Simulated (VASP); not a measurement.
All values below come from PBEsol GGA, VASP's PBE PAW potentials (set 64) (plane waves; VASP).

VASP input:

**POSCAR**
```
SnS
1
    0.0000000000     2.6710849390     2.6710849390
    2.6710849390     0.0000000000     2.6710849390
    2.6710849390     2.6710849390     0.0000000000
Sn S
1 1
Direct
  0.0000000000   0.0000000000   0.0000000000
  0.5000000000   0.5000000000   0.5000000000
```

**INCAR**
```
! general
SYSTEM  = SnS
PREC    = Accurate
ENCUT   = 500
LREAL   = F   ! projection in real space or not
LASPH   = T

! electronic loop
EDIFF   = 1E-6   ! SCF stop (eV)
NELM    = 100
ALGO    = Normal   ! blocked Davidson
LMAXMIX = 4

! smearing
ISMEAR  = 0   ! Gaussian
SIGMA   = 0.05

! functional
GGA     = PS

! ions
IBRION  = 2   ! conjugate gradients
NSW     = 40   ! most ionic steps
ISIF    = 3   ! ions, shape and volume
EDIFFG  = -0.02
PSTRESS = 300

! output
LWAVE   = F
LCHARG  = F
```

**KPOINTS**
```
Automatic
0
gamma
9 9 9
```

POTCAR, in this order: Sn_d S (PBE.64 set). Program: vasp_std.

Output of the run:

OSZICAR:
```
       N       E                     dE             d eps       ncg     rms          rms(c)
DAV:   1     0.131172942566E+03    0.13117E+03   -0.10064E+04   986   0.194E+03
DAV:   2     0.211218013858E+01   -0.12906E+03   -0.12693E+03  1040   0.404E+02
DAV:   3    -0.892183794349E+01   -0.11034E+02   -0.10785E+02  1298   0.102E+02
DAV:   4    -0.917874371934E+01   -0.25691E+00   -0.25678E+00  1100   0.171E+01
DAV:   5    -0.918722516397E+01   -0.84814E-02   -0.84813E-02  1436   0.296E+00    0.109E+01
DAV:   6    -0.902285926076E+01    0.16437E+00   -0.41056E-01  1436   0.570E+00    0.676E+00
DAV:   7    -0.901483977524E+01    0.80195E-02   -0.72113E-02  1204   0.185E+00    0.161E+00
DAV:   8    -0.901312550325E+01    0.17143E-02   -0.87720E-03  1376   0.979E-01    0.297E-01
DAV:   9    -0.901315383118E+01   -0.28328E-04   -0.46289E-04  1148   0.193E-01    0.145E-01
DAV:  10    -0.901315623542E+01   -0.24042E-05   -0.26085E-05  1264   0.511E-02    0.294E-02
DAV:  11    -0.901315880746E+01   -0.25720E-05   -0.53089E-06  1170   0.264E-02    0.698E-03
DAV:  12    -0.901315885207E+01   -0.44609E-07   -0.32040E-07   586   0.535E-03
   1 F= -.18763550E+01 E0= -.18761170E+01  d E =-.187635E+01
       N       E                     dE             d eps       ncg     rms          rms(c)
DAV:   1    -0.132078235298E+02   -0.41947E+01   -0.10042E+02  1244   0.163E+02    0.164E+01
DAV:   2    -0.858762294698E+01    0.46202E+01   -0.86771E+00  1220   0.954E+01    0.556E+00
DAV:   3    -0.771316654071E+01    0.87446E+00   -0.22171E+00  1226   0.332E+01    0.191E+00
DAV:   4    -0.768554874993E+01    0.27618E-01   -0.13578E-01  1454   0.415E+00    0.182E+00
DAV:   5    -0.767000242784E+01    0.15546E-01   -0.14347E-02  1404   0.132E+00    0.306E-01
DAV:   6    -0.766931262519E+01    0.68980E-03   -0.14042E-03  1510   0.398E-01    0.590E-02
DAV:   7    -0.766929913790E+01    0.13487E-04   -0.14176E-04  1172   0.161E-01    0.311E-02
DAV:   8    -0.766929500293E+01    0.41350E-05   -0.11627E-05  1448   0.697E-02    0.801E-03
DAV:   9    -0.766929450931E+01    0.49362E-06   -0.26079E-06   688   0.326E-02
   2 F= -.16925027E+01 E0= -.16922533E+01  d E =0.183852E+00
       N       E                     dE             d eps       ncg     rms          rms(c)
DAV:   1    -0.107533617421E+02   -0.30841E+01   -0.52318E+01  1232   0.169E+02    0.103E+01
DAV:   2    -0.909464607560E+01    0.16587E+01   -0.31269E+00  1214   0.334E+01    0.372E+00
DAV:   3    -0.867617158713E+01    0.41847E+00   -0.12170E+00  1210   0.204E+01    0.696E-01
DAV:   4    -0.866720756370E+01    0.89640E-02   -0.61367E-02  1004   0.256E+00    0.425E-01
DAV:   5    -0.866069877238E+01    0.65088E-02   -0.49469E-03  1458   0.759E-01    0.133E-01
DAV:   6    -0.866045148458E+01    0.24729E-03   -0.30506E-04  1208   0.237E-01    0.602E-02
DAV:   7    -0.866037852097E+01    0.72964E-04   -0.85309E-05  1112   0.139E-01    0.110E-02
DAV:   8    -0.866037531271E+01    0.32083E-05   -0.51615E-06  1042   0.313E-02    0.814E-03
DAV:   9    -0.866037524038E+01    0.72330E-07   -0.24616E-06   954   0.200E-02
   3 F= -.19545804E+01 E0= -.19545804E+01  d E =-.782254E-01
       N       E                     dE             d eps       ncg     rms          rms(c)
DAV:   1    -0.864738495433E+01    0.12990E-01   -0.15386E-02  1238   0.244E+00    0.181E-01
DAV:   2    -0.864682002897E+01    0.56493E-03   -0.97105E-04  1220   0.664E-01    0.682E-02
DAV:   3    -0.864668812665E+01    0.13190E-03   -0.39281E-04  1216   0.388E-01    0.144E-02
DAV:   4    -0.864668664887E+01    0.14778E-05   -0.18172E-05  1004   0.473E-02    0.878E-03
DAV:   5    -0.864668610630E+01    0.54257E-06   -0.15430E-06   668   0.148E-02
   4 F= -.19546763E+01 E0= -.19546763E+01  d E =-.783214E-01
```

File OUTCAR:
```
------------------------ aborting loop because EDIFF is reached ----------------------------------------
  FORCE on cell =-STRESS in cart. coord.  units (eV):
  Direction    XX          YY          ZZ          XY          YZ          ZX
  --------------------------------------------------------------------------------------
  Total        6.6902014      6.6902014      6.6902014      0.0000000     -0.0000000     -0.0000000
  in kB      299.9189307    299.9189307    299.9189307      0.0000000     -0.0000000     -0.0000000
  external PRESSURE =      -0.0810693 kB  Pullay stress =     300.0000000 kB
  volume of cell :       35.74
      direct lattice vectors                 reciprocal lattice vectors
     0.000000000  2.614399591  2.614399591    -0.191248500  0.191248500  0.191248500
     2.614399591  0.000000000  2.614399591     0.191248500 -0.191248500  0.191248500
     2.614399591  2.614399591  0.000000000     0.191248500  0.191248500 -0.191248500
  FREE ENERGIE OF THE ION-ELECTRON SYSTEM (eV)
  ---------------------------------------------------
  free  energy   TOTEN  =        -8.6466861063 eV

  energy  without entropy=       -8.6466861032  energy(sigma->0) =       -8.64668610
  enthalpy is  TOTEN    =        -1.9546763031 eV   P V=        6.6920098032

 reached required accuracy - stopping structural energy minimisation
```
(Selected blocks of OUTCAR.)

File CONTCAR:
```
SnS
   1.00000000000000
     0.0000000000000000    2.6143995905475403    2.6143995905475403
     2.6143995905475403    0.0000000000000000    2.6143995905475403
     2.6143995905475403    2.6143995905475403    0.0000000000000000
  Sn              S
     1     1
Direct
     0.0000000000000000    0.0000000000000000    1.0000000000000000
     0.5000000000000000    0.5000000000000000    0.5000000000000000
```

**OUTCAR**
```
 val. band max:       11.1532391664   @ k =  -0.3333   0.1111   0.0000

 cond. band min:      11.5183517798   @ k =  -0.3333   0.1111   0.0000


 Fermi energy:        11.3356397530

 k-point     1 :       0.0000    0.0000    0.0000
  band No.  band energies     occupation
      1     -10.9038      2.00000
      2     -10.9038      2.00000
      3     -10.8925      2.00000
      4     -10.8925      2.00000
      5     -10.8925      2.00000
      6      -5.9831      2.00000
      7       7.0946      2.00000
      8       7.0946      2.00000
      9       7.0946      2.00000
     10       7.4227      2.00000
     11      16.1306      0.00000
     12      16.1306      0.00000
     13      16.1306      0.00000
     14      17.1457      0.00000

 k-point     2 :       0.1111    0.0000    0.0000
  band No.  band energies     occupation
      1     -10.9081      2.00000
      2     -10.9081      2.00000
      3     -10.8920      2.00000
      4     -10.8856      2.00000
      5     -10.8856      2.00000
      6      -5.8243      2.00000
      7       5.3422      2.00000
      8       7.1197      2.00000
      9       7.1197      2.00000
     10       8.9780      2.00000
     11      14.9744      0.00000
     12      15.4920      0.00000
     13      15.4920      0.00000
     14      16.7774      0.00000

 k-point     3 :       0.2222    0.0000    0.0000
  band No.  band energies     occupation
      1     -10.9214      2.00000
      2     -10.9214      2.00000
      3     -10.8913      2.00000
      4     -10.8658      2.00000
      5     -10.8657      2.00000
      6      -5.3669      2.00000
      7       3.4331      2.00000
      8       7.2021      2.00000
      9       7.2021      2.00000
     10      10.1640      2.00000
     11      13.8214      0.00000
     12      13.9029      0.00000
     13      13.9029      0.00000
     14      17.2724      0.00000

 k-point     4 :       0.3333    0.0000    0.0000
  band No.  band energies     occupation
...
```

Energy and stress use the plane-wave basis of the starting cell. Unless said otherwise, spin-orbit coupling is left out, though it shifts the bands of the heavy elements here.

The structure was generated: SnS was put into the rock salt type (Fm-3m), which need not be its known phase. This run relaxes it under an external pressure of 30 GPa. Symmetry was kept, so distortions that lower it aren't found.
